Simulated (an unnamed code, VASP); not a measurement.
# Cross-check of TiO2 between VASP and the unnamed code, part 2 of 2

One calculation is typed for both programs; each brings its own data sets. How far apart do they land? The cell is taken from a series of runs on this material, whose earlier steps may have relaxed, scaled, displaced or heated it; both programs get it as it stands.

VASP 6.6.1 and the unnamed code.

So far: The starting structure; the unnamed code: zone-centre phonons, PBE.

## Step 3: VASP: zone-centre phonons, PBE

Level of this step: PBE, no spin polarisation; plane waves and PAW (Ti_sv, O) (VASP).

The same cell, functional and mesh now go to VASP, with its own data sets.

Lines of VASP's logs that name or quote its potential files are left out.

INCAR reads:

```
SYSTEM = TiO2
PREC = Accurate
ENCUT = 600
EDIFF = 1E-08
NELM = 120
ISMEAR = 0
SIGMA = 0.01
LREAL = .FALSE.
ALGO = Normal
GGA = PE
NBANDS = 18
LASPH = .TRUE.
LORBIT = 11
LWAVE = .FALSE.
LCHARG = .FALSE.
ISIF = 2
IBRION = 8
GGA_COMPAT = .FALSE.
EFERMI = MIDGAP
NELMDL = -8
KPAR = 2
```

POSCAR reads:

```
TiO2
1.0
    3.0257328797      0.0000000000      0.0000000000
   -1.5128664398      2.4955824180      0.0000000000
    0.0000000000      0.0000000000     28.7000000000
Ti O
1 2
Direct
    0.3346948520      0.6693897041      0.3484320557
    0.6659859073      0.3319718146      0.3874121301
    0.6659859073      0.3319718146      0.3094519813
```

KPOINTS reads:

```
Automatic mesh
0
Gamma
12 12 1
0 0 0
```

The projector-augmented-wave data sets are Ti_sv and O (PBE family, release 64).

Launch:

```bash
mpirun -np 2 vasp_std
```

Numbers of over 12 decimals in the logs are rounded to 6 here.

The log of the run:

```text
[banner, memory and clock lines left out]
running    2 mpi-ranks, on    1 nodes
 distrk:  each k-point on    1 cores,    2 groups
 distr:  one band on    1 cores,    1 groups

 POSCAR found type information on POSCAR TiO
 POSCAR found :  2 types and       3 ions
 LDA part: xc-table for (Slater+PW92), standard interpolation
 POSCAR, INCAR and KPOINTS ok, starting setup
 FFT: planning ... GRIDC
 FFT: planning ... GRID_SOFT
 FFT: planning ... GRID
 WAVECAR not read
 entering main loop
       N       E                     dE             d eps       ncg     rms          rms(c)
DAV:   1     0.238458996522E+03    0.23846E+03   -0.12323E+04  1892   0.118E+03
DAV:   2     0.566006377789E+01   -0.23280E+03   -0.22546E+03  2140   0.299E+02
DAV:   3    -0.321529259727E+02   -0.37813E+02   -0.37655E+02  2364   0.124E+02
DAV:   4    -0.335948015224E+02   -0.14419E+01   -0.14391E+01  2214   0.236E+01
DAV:   5    -0.336799622066E+02   -0.85161E-01   -0.85138E-01  2290   0.427E+00
DAV:   6    -0.336814752579E+02   -0.15131E-02   -0.15130E-02  2172   0.603E-01
DAV:   7    -0.336815127138E+02   -0.37456E-04   -0.37456E-04  2330   0.848E-02
DAV:   8    -0.336815130433E+02   -0.32951E-06   -0.32950E-06  2150   0.912E-03    0.204E+01
DAV:   9    -0.277726757772E+02    0.59088E+01   -0.70884E+01  1920   0.788E+01    0.207E+01
DAV:  10    -0.266573669999E+02    0.11153E+01   -0.64956E+01  1854   0.603E+01    0.972E+00
DAV:  11    -0.252570122412E+02    0.14004E+01   -0.27950E+00  1746   0.191E+01    0.383E+00
DAV:  12    -0.250643280803E+02    0.19268E+00   -0.10690E+00  2224   0.878E+00    0.158E+00
DAV:  13    -0.250699153665E+02   -0.55873E-02   -0.10848E-01  1830   0.308E+00    0.528E-01
DAV:  14    -0.250736583114E+02   -0.37429E-02   -0.19455E-02  2208   0.105E+00    0.751E-01
[...]
DAV:  25    -0.250658728739E+02   -0.75967E-05   -0.77737E-07  1752   0.732E-03    0.376E-04
DAV:  26    -0.250658761808E+02   -0.33069E-05   -0.14670E-07  1936   0.187E-03    0.349E-04
DAV:  27    -0.250658772774E+02   -0.10966E-05   -0.26040E-08  1680   0.847E-04    0.482E-04
DAV:  28    -0.250658778064E+02   -0.52904E-06   -0.15059E-08  1478   0.116E-03    0.130E-04
DAV:  29    -0.250658780808E+02   -0.27433E-06   -0.85373E-09  1326   0.828E-04    0.177E-04
DAV:  30    -0.250658782571E+02   -0.17633E-06   -0.33937E-09  1386   0.420E-04    0.759E-05
DAV:  31    -0.250658782757E+02   -0.18602E-07   -0.31065E-10  1026   0.173E-04    0.239E-05
DAV:  32    -0.250658782830E+02   -0.73237E-08    0.98034E-11  1010   0.875E-05
   1 F= -.25065878E+02 E0= -.25065878E+02  d E =0.000000E+00
 Linear response reoptimize wavefunctions to high precision
DAV:   1    -0.250658782859E+02   -0.29368E-08    0.18836E-10  1054   0.421E-05
DAV:   2    -0.250658782860E+02   -0.18190E-10    0.20140E-10   990   0.206E-05
 Linear response DOF=           6
 Linear response progress:
  Degree of freedom:   1/  6
       N       E                     dE             d eps       ncg     rms          rms(c)
RMM:   1    -0.716601090689E+00   -0.71660E+00    0.62479E+00  2753   0.124E+02
RMM:   2    -0.695160338375E+00    0.21441E-01   -0.14420E-01  4397   0.348E+00    0.261E-01
RMM:   3    -0.692150243124E+00    0.30101E-02   -0.22377E-02  5066   0.920E-01    0.142E-01
RMM:   4    -0.691177593341E+00    0.97265E-03   -0.13490E-02  5453   0.477E-01    0.272E-02
RMM:   5    -0.692020510847E+00   -0.84292E-03   -0.23041E-03  5836   0.183E-01    0.245E-02
RMM:   6    -0.692957370087E+00   -0.93686E-03   -0.23554E-04  5437   0.708E-02    0.927E-03
RMM:   7    -0.693253387943E+00   -0.29602E-03   -0.74479E-05  5652   0.379E-02    0.419E-03
RMM:   8    -0.693195169407E+00    0.58219E-04   -0.54755E-05  5936   0.181E-02    0.107E-03
RMM:   9    -0.693116755163E+00    0.78414E-04   -0.26941E-05  5899   0.103E-02    0.204E-03
RMM:  10    -0.693165907460E+00   -0.49152E-04   -0.18977E-05  5624   0.583E-03    0.866E-04
RMM:  11    -0.693195550575E+00   -0.29643E-04   -0.19565E-05  5808   0.369E-03    0.100E-04
RMM:  12    -0.693203433435E+00   -0.78829E-05   -0.16945E-05  6354   0.225E-03    0.103E-04
[...]
RMM:  10    -0.652526025312E+00   -0.31107E-04   -0.45558E-06  3360   0.648E-03    0.736E-04
RMM:  11    -0.652562457397E+00   -0.36432E-04   -0.20051E-06  3197   0.388E-03    0.286E-04
RMM:  12    -0.652555117455E+00    0.73399E-05   -0.10406E-06  3547   0.224E-03    0.602E-05
RMM:  13    -0.652554376393E+00    0.74106E-06   -0.10944E-06  3494   0.130E-03    0.847E-05
RMM:  14    -0.652557499772E+00   -0.31234E-05   -0.10265E-06  3399   0.831E-04    0.245E-05
RMM:  15    -0.652558579268E+00   -0.10795E-05   -0.45335E-07  3548   0.545E-04    0.104E-05
RMM:  16    -0.652560307591E+00   -0.17283E-05   -0.27612E-07  3285   0.410E-04    0.478E-05
RMM:  17    -0.652559494899E+00    0.81269E-06   -0.13943E-07  3443   0.279E-04    0.192E-05
RMM:  18    -0.652559073218E+00    0.42168E-06   -0.12565E-07  3438   0.208E-04    0.615E-06
RMM:  19    -0.652558925705E+00    0.14751E-06   -0.88345E-08  3587   0.150E-04    0.576E-06
RMM:  20    -0.652558756759E+00    0.16895E-06   -0.34101E-08  3265   0.120E-04    0.726E-06
RMM:  21    -0.652558825884E+00   -0.69124E-07   -0.44206E-08  3470   0.920E-05    0.503E-06
RMM:  22    -0.652558840700E+00   -0.14817E-07   -0.17171E-08  3518   0.709E-05    0.575E-06
[...]
RMM:  20    -0.987436673530E+00   -0.70086E-07    0.15622E-07  3181   0.816E-05    0.145E-06
RMM:  21    -0.987436652325E+00    0.21205E-07    0.10807E-07  3496   0.425E-05    0.123E-06
RMM:  22    -0.987436667090E+00   -0.14766E-07    0.20982E-07  3265   0.275E-05    0.590E-07
RMM:  23    -0.987436673930E+00   -0.68395E-08    0.98270E-08  3334   0.175E-05    0.258E-07
 first order change of Fermi-energy  -0.38901E-03
 force on displaced ion       1 direction 3 :   0.000   0.002 -22.180
 Linear response progress:
  Degree of freedom:   4/  6
       N       E                     dE             d eps       ncg     rms          rms(c)
RMM:   1    -0.365782984791E+00   -0.36578E+00    0.17717E-01  5922   0.373E+00
RMM:   2    -0.354599941309E+00    0.11183E-01   -0.12558E-02  4999   0.888E-01    0.186E-01
RMM:   3    -0.356391984096E+00   -0.17920E-02   -0.29040E-03  5870   0.302E-01    0.992E-02
RMM:   4    -0.358258495077E+00   -0.18665E-02   -0.86230E-04  5727   0.188E-01    0.241E-02
RMM:   5    -0.358519974668E+00   -0.26148E-03   -0.37198E-04  6528   0.862E-02    0.574E-03
RMM:   6    -0.358511912434E+00    0.80622E-05   -0.70586E-05  6657   0.389E-02    0.387E-03
RMM:   7    -0.358501324371E+00    0.10588E-04   -0.17028E-05  6567   0.194E-02    0.286E-03
RMM:   8    -0.358497945184E+00    0.33792E-05   -0.55857E-06  6444   0.110E-02    0.848E-04
RMM:   9    -0.358504361492E+00   -0.64163E-05   -0.15098E-06  6639   0.601E-03    0.298E-04
RMM:  10    -0.358506837519E+00   -0.24760E-05    0.59684E-07  6789   0.333E-03    0.968E-05
RMM:  11    -0.358506835926E+00    0.15931E-08   -0.28001E-07  6747   0.183E-03    0.707E-05
RMM:  12    -0.358506397216E+00    0.43871E-06    0.12929E-07  6730   0.107E-03    0.359E-05
RMM:  13    -0.358506340125E+00    0.57091E-07   -0.18189E-07  6698   0.601E-04    0.279E-05
RMM:  14    -0.358506359426E+00   -0.19301E-07    0.21458E-08  6864   0.354E-04    0.216E-05
RMM:  15    -0.358506306261E+00    0.53165E-07   -0.42427E-08  6656   0.210E-04    0.739E-06
RMM:  16    -0.358506298582E+00    0.76792E-08   -0.23217E-08  6756   0.122E-04    0.411E-06
 first order change of Fermi-energy  -0.44413E-04
 force on displaced ion       2 direction 1 :   0.979   0.081  -0.003
 Linear response progress:
  Degree of freedom:   5/  6
       N       E                     dE             d eps       ncg     rms          rms(c)
RMM:   1    -0.367033248020E+00   -0.36703E+00    0.15808E-01  3446   0.382E+00
RMM:   2    -0.353902151318E+00    0.13131E-01   -0.14008E-02  2914   0.938E-01    0.195E-01
RMM:   3    -0.355773748679E+00   -0.18716E-02   -0.32013E-03  3376   0.312E-01    0.107E-01
RMM:   4    -0.357686504108E+00   -0.19128E-02   -0.10035E-03  3342   0.200E-01    0.435E-02
RMM:   5    -0.357878421211E+00   -0.19192E-03   -0.36410E-04  3499   0.106E-01    0.234E-02
RMM:   6    -0.358016799449E+00   -0.13838E-03   -0.12485E-04  3649   0.590E-02    0.589E-03
RMM:   7    -0.357965514706E+00    0.51285E-04   -0.39210E-05  3796   0.307E-02    0.208E-03
RMM:   8    -0.357976784666E+00   -0.11270E-04   -0.11687E-05  3857   0.158E-02    0.140E-03
RMM:   9    -0.357985924003E+00   -0.91393E-05   -0.39659E-06  3764   0.867E-03    0.682E-04
RMM:  10    -0.357989054215E+00   -0.31302E-05    0.65516E-07  3790   0.481E-03    0.318E-04
RMM:  11    -0.357986206099E+00    0.28481E-05   -0.97788E-07  3840   0.279E-03    0.100E-04
RMM:  12    -0.357986237696E+00   -0.31598E-07   -0.19476E-06  3914   0.157E-03    0.729E-05
RMM:  13    -0.357985793704E+00    0.44399E-06    0.42451E-08  3821   0.926E-04    0.545E-05
RMM:  14    -0.357985794298E+00   -0.59372E-09   -0.81807E-07  3836   0.536E-04    0.221E-05
RMM:  15    -0.357985912005E+00   -0.11771E-06    0.29406E-07  3741   0.333E-04    0.237E-05
RMM:  16    -0.357985873012E+00    0.38992E-07   -0.17861E-07  3811   0.202E-04    0.825E-06
RMM:  17    -0.357985861526E+00    0.11486E-07    0.79626E-08  3883   0.118E-04    0.325E-06
RMM:  18    -0.357985862996E+00   -0.14700E-08   -0.36344E-08  3834   0.688E-05    0.367E-06
 first order change of Fermi-energy   0.27571E+00
 force on displaced ion       2 direction 2 :   0.000   0.974  -1.050
 Linear response progress:
  Degree of freedom:   6/  6
       N       E                     dE             d eps       ncg     rms          rms(c)
RMM:   1    -0.421185447408E+00   -0.42119E+00    0.12710E-01  3338   0.375E+00
RMM:   2    -0.404905099327E+00    0.16280E-01   -0.15709E-02  3028   0.891E-01    0.259E-01
RMM:   3    -0.405841385081E+00   -0.93629E-03   -0.20857E-03  3062   0.290E-01    0.154E-01
RMM:   4    -0.406510423520E+00   -0.66904E-03   -0.13599E-03  2916   0.261E-01    0.138E-01
RMM:   5    -0.406996077301E+00   -0.48565E-03   -0.52490E-04  3007   0.162E-01    0.213E-02
RMM:   6    -0.406824200234E+00    0.17188E-03   -0.15846E-04  3476   0.735E-02    0.896E-03
RMM:   7    -0.406827864383E+00   -0.36641E-05   -0.45491E-05  3756   0.353E-02    0.960E-03
RMM:   8    -0.406834562279E+00   -0.66979E-05   -0.76576E-06  3880   0.163E-02    0.115E-02
RMM:   9    -0.406769453391E+00    0.65109E-04   -0.25572E-06  3331   0.143E-02    0.675E-03
RMM:  10    -0.406762916671E+00    0.65367E-05   -0.30526E-06  3281   0.947E-03    0.328E-03
RMM:  11    -0.406747951455E+00    0.14965E-04    0.64001E-06  3472   0.635E-03    0.128E-03
RMM:  12    -0.406736107678E+00    0.11844E-04    0.11357E-05  3363   0.483E-03    0.916E-04
RMM:  13    -0.406729873386E+00    0.62343E-05    0.39161E-06  3590   0.223E-03    0.816E-04
RMM:  14    -0.406729079360E+00    0.79403E-06    0.56802E-06  3616   0.129E-03    0.432E-04
RMM:  15    -0.406727586628E+00    0.14927E-05    0.10794E-06  3442   0.108E-03    0.800E-05
RMM:  16    -0.406726607636E+00    0.97899E-06    0.33619E-06  3728   0.595E-04    0.158E-04
RMM:  17    -0.406726072399E+00    0.53524E-06    0.26007E-07  3725   0.302E-04    0.117E-04
RMM:  18    -0.406726036017E+00    0.36382E-07    0.86743E-07  3607   0.190E-04    0.759E-05
RMM:  19    -0.406725948668E+00    0.87349E-07    0.89967E-08  3447   0.177E-04    0.219E-05
RMM:  20    -0.406725878989E+00    0.69678E-07    0.57153E-07  3808   0.838E-05    0.864E-06
RMM:  21    -0.406725850654E+00    0.28335E-07    0.26750E-07  3476   0.555E-05    0.170E-06
RMM:  22    -0.406725834169E+00    0.16485E-07    0.73214E-08  3898   0.306E-05    0.220E-06
RMM:  23    -0.406725829597E+00    0.45723E-08    0.86854E-08  3324   0.249E-05    0.142E-06
 first order change of Fermi-energy  -0.21942E+01
 force on displaced ion       2 direction 3 :  -0.000  -0.986 -20.419
 Linear response finished
```

Hardware: 2 MPI ranks of Intel Xeon 6975P-C (Granite Rapids), shared host.

Parts of OUTCAR (step 3):

```text
ion  position               nearest neighbor table
   1  0.335  0.669  0.348-   2 2.00   3 2.00   2 2.06   3 2.06   2 2.06   3 2.06
   2  0.666  0.332  0.387-   1 2.00   1 2.06   1 2.06
   3  0.666  0.332  0.309-   1 2.00   1 2.06   1 2.06

  LATTYP: Found a base centered orthorhombic cell.
 ALAT       =     3.0257328797
 B/A-ratio  =     1.6495721977
 C/A-ratio  =     9.4853052603

 Subroutine GETGRP returns: Found  4 space group operations
 (whereof  2 operations were pure point group operations)

The static configuration has the point symmetry C_1h.
 The point group associated with its full space group is C_2v.

 Found     43 irreducible k-points:

   k-points           NKPTS =     43   k-points in BZ     NKDIM =     43   number of bands    NBANDS=     18

   dimension x,y,z NGX =    24 NGY =   24 NGZ =  240
   dimension x,y,z NGXF=    48 NGYF=   48 NGZF=  480

   ENCUT  =  600.0 eV  44.10 Ry    6.64 a.u.   6.04  5.83 57.32*2*pi/ulx,y,z

   NELECT =      24.0000    total number of electrons

 k-points in reciprocal lattice and weights: Automatic mesh
   0.00000000  0.00000000  0.00000000       0.007
   0.08333333 -0.00000000  0.00000000       0.028
   0.16666667 -0.00000000  0.00000000       0.028
   0.25000000 -0.00000000  0.00000000       0.028
   0.33333333 -0.00000000  0.00000000       0.028
   0.41666667 -0.00000000  0.00000000       0.028
   0.50000000 -0.00000000  0.00000000       0.014
   0.00000000  0.08333333  0.00000000       0.014
   0.08333333  0.08333333  0.00000000       0.028
[...]
0.16666667  0.41666667  0.00000000       0.014
   0.00000000  0.50000000  0.00000000       0.007

 average (electrostatic) potential at core
       1 -87.5831       2 -80.5970       3 -80.5970

  Total       -3.2870798     -1.5105824      0.0551975     -0.0000000      0.0000000      0.0000000
  in kB      -24.3016875    -11.1678765      0.4080803     -0.0000000      0.0000000      0.0000000
  external PRESSURE =     -11.6871612 kB  Pullay stress =       0.0000000 kB

  energy-cutoff  :      600.00
  volume of cell :      216.71
      direct lattice vectors                 reciprocal lattice vectors
     3.025732880  0.000000000  0.000000000     0.330498441  0.200354032  0.000000000
    -1.512866440  2.495582418  0.000000000     0.000000000  0.400708064  0.000000000
     0.000000000  0.000000000 28.700000000     0.000000000  0.000000000  0.034843206

 POSITION                                       TOTAL-FORCE (eV/Angst)
 -----------------------------------------------------------------------------------
     -0.00000      1.67052     10.00000        -0.000000     -0.023754     -0.000000
      1.51287      0.82846     11.11873         0.000000      0.011877      0.060778
      1.51287      0.82846      8.88127         0.000000      0.011877     -0.060778
 -----------------------------------------------------------------------------------
    total drift:                                0.000001     -0.000386     -0.000017

 Eigenvectors and eigenvalues of the dynamical matrix
 ----------------------------------------------------

   1 f  =   21.343928 THz   134.107855 2PiTHz  711.956806 cm-1    88.271354 meV
             X         Y         Z           dx          dy          dz
     -0.000000  1.670517 10.000000     0.000000    0.037723   -0.000000
      1.512866  0.828463 11.118728    -0.000000   -0.032833   -0.705840
      1.512866  0.828463  8.881272    -0.000000   -0.032833    0.705840

   2 f  =   16.843659 THz   105.831830 2PiTHz  561.843982 cm-1    69.659744 meV
             X         Y         Z           dx          dy          dz
     -0.000000  1.670517 10.000000     0.000000    0.000000    0.632036
      1.512866  0.828463 11.118728    -0.000000   -0.037143   -0.546704
      1.512866  0.828463  8.881272     0.000000    0.037143   -0.546704

   3 f  =   11.364585 THz    71.405791 2PiTHz  379.081740 cm-1    47.000125 meV
             X         Y         Z           dx          dy          dz
     -0.000000  1.670517 10.000000     0.000000    0.631741   -0.000000
      1.512866  0.828463 11.118728    -0.000000   -0.546500    0.042302
      1.512866  0.828463  8.881272    -0.000000   -0.546500   -0.042302

   4 f  =   10.838780 THz    68.102064 2PiTHz  361.542790 cm-1    44.825573 meV
             X         Y         Z           dx          dy          dz
     -0.000000  1.670517 10.000000    -0.633394    0.000000    0.000000
      1.512866  0.828463 11.118728     0.547180   -0.000000    0.000000
      1.512866  0.828463  8.881272     0.547180   -0.000000   -0.000000

   5 f  =    0.002140 THz     0.013446 2PiTHz    0.071382 cm-1     0.008850 meV
             X         Y         Z           dx          dy          dz
     -0.000000  1.670517 10.000000    -0.000000   -0.000000   -0.774233
      1.512866  0.828463 11.118728    -0.000000   -0.000147   -0.447529
      1.512866  0.828463  8.881272    -0.000000    0.000147   -0.447529

   6 f/i=    0.004001 THz     0.025141 2PiTHz    0.133471 cm-1     0.016548 meV
             X         Y         Z           dx          dy          dz
     -0.000000  1.670517 10.000000     0.000000    0.774261   -0.000000
      1.512866  0.828463 11.118728     0.000000    0.447504   -0.000126
      1.512866  0.828463  8.881272     0.000000    0.447504    0.000126

   7 f/i=    0.006489 THz     0.040772 2PiTHz    0.216452 cm-1     0.026837 meV
             X         Y         Z           dx          dy          dz
     -0.000000  1.670517 10.000000     0.773830   -0.000000   -0.000000
      1.512866  0.828463 11.118728     0.447877   -0.000000   -0.000000
      1.512866  0.828463  8.881272     0.447877   -0.000000   -0.000000

   8 f/i=   10.012528 THz    62.910571 2PiTHz  333.981994 cm-1    41.408471 meV
             X         Y         Z           dx          dy          dz
     -0.000000  1.670517 10.000000     0.000000    0.000000   -0.000000
      1.512866  0.828463 11.118728     0.707107   -0.000000    0.000000
      1.512866  0.828463  8.881272    -0.707107    0.000000    0.000000

   9 f/i=   10.439077 THz    65.590653 2PiTHz  348.210117 cm-1    43.172533 meV
             X         Y         Z           dx          dy          dz
     -0.000000  1.670517 10.000000    -0.000000   -0.000000    0.033084
      1.512866  0.828463 11.118728     0.000000    0.706131   -0.028850
      1.512866  0.828463  8.881272    -0.000000   -0.706131   -0.028850

 ELASTIC MODULI CONTR FROM IONIC RELAXATION (kBar)
 Direction    XX          YY          ZZ          XY          YZ          ZX
 --------------------------------------------------------------------------------
 XX         -17.0667    -16.1730    -69.2375     -0.0000     -0.0000      0.0000
 YY         -16.1730    -16.1886    -80.8056     -0.0000     -0.0000     -0.0000
 ZZ         -69.2375    -80.8056   -548.5230     -0.0000     -0.0000     -0.0000
 XY          -0.0000     -0.0000     -0.0000    -11.4009      0.0000      0.0000
 YZ          -0.0000     -0.0000     -0.0000      0.0000     -0.9849     -0.0000
 ZX           0.0000     -0.0000     -0.0000      0.0000     -0.0000      0.0000
 --------------------------------------------------------------------------------
```

This run has no spin polarisation, so a moment on Ti, if there is one, isn't seen.

## Step 4: Side by side

Known differences besides the potentials themselves: fixed occupations in the unnamed code, narrow Gaussian smearing in VASP; the unnamed code cuts the interaction across the vacuum, VASP repeats the sheet without a dipole correction; the cutoff is 420 eV in the unnamed code and 600 eV in VASP. Total energies have different zeros and are not compared.

The two programs side by side:

| quantity | unnamed code | VASP | difference |
| --- | --- | --- | --- |
| optical mode 1 (imaginary, printed as negative) (cm⁻¹) | -349.8 | -348.2 | -1.6 |
| optical mode 2 (imaginary, printed as negative) (cm⁻¹) | -336.1 | -334.0 | -2.1 |
| optical mode 3 (cm⁻¹) | 355.5 | 361.5 | -1.67 % |
| optical mode 4 (cm⁻¹) | 372.5 | 379.1 | -1.73 % |
| optical mode 5 (cm⁻¹) | 562.6 | 561.8 | +0.14 % |
| optical mode 6 (cm⁻¹) | 711.9 | 712.0 | -0.02 % |

Modes are paired by rising frequency, not by their patterns, so a pair may set unlike modes beside each other; they are those without the splitting of longitudinal modes. Where the cell holds vacuum, a pressure given here is an average over it and none of the material.

## Step 5: Summary of results

```
r.m.s. difference of the optical zone-centre modes, each program's sorted by frequency (zone-centre phonons, PBE) : 3.8 cm⁻¹
difference in optical mode 4 (zone-centre phonons, PBE)                                                           : -1.7 %
```

What this shows: The r.m.s. difference of the optical zone-centre modes, each program's sorted by frequency is 3.8 cm⁻¹ (zone-centre phonons, PBE). Among the rows given in per cent, the largest difference of the zone-centre phonons, PBE pair is in optical mode 4, -1.7 %. Such differences can come from data sets, numerical settings and the points named under the comparisons, not from the functional's error against experiment.

[Lines on the potential files, build, host, timing and source positions are cut from VASP's logs without a mark.]

[Logs are printed without paths, hosts, clocks, repeated set-up lines and the standing remarks that a program may print on its own settings, such as how far it seeks lower states.]

[Hosts, paths, dates, database ids (printed as entryN), source tags and the programs' standing remarks are cut or masked in the printed files.]

[VASP runs that did not converge can be left out without a line of their own.]
